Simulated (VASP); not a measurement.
**YMg (space group R-3m): computed properties**

All values below come from PBEsol GGA, VASP's PBE PAW potentials (set 64) (plane waves; VASP 6.6.1).

- space group = R-3m (166)
- cell = a = b = 3.450 Å, c = 16.131 Å, α = β = 90.00°, γ = 120.00°
- volume per atom = 27.72 Å³/atom
- band gap (over mesh and band path) = none (metal, semimetal or under 0.01 eV)
- band gap with spin-orbit coupling = none (metallic)
- density = 3.39 g/cm³

```xyz
2
Lattice="1.7252 0.9960 5.3769 -1.7252 0.9960 5.3769 0.0000 -1.9921 5.3769" Properties=species:S:1:pos:R:3 pbc="T T T"
Y      0.0000     0.0000     8.0653
Mg     0.0000    -1.9921     5.3769
```

The structure comes from a computed database's YMg entry (R-3m); how it stands against other phases isn't given here. It was relaxed first. Symmetry was kept, so distortions that lower it aren't found. The electron count is odd and the run is not spin-polarised, which forces a metal.
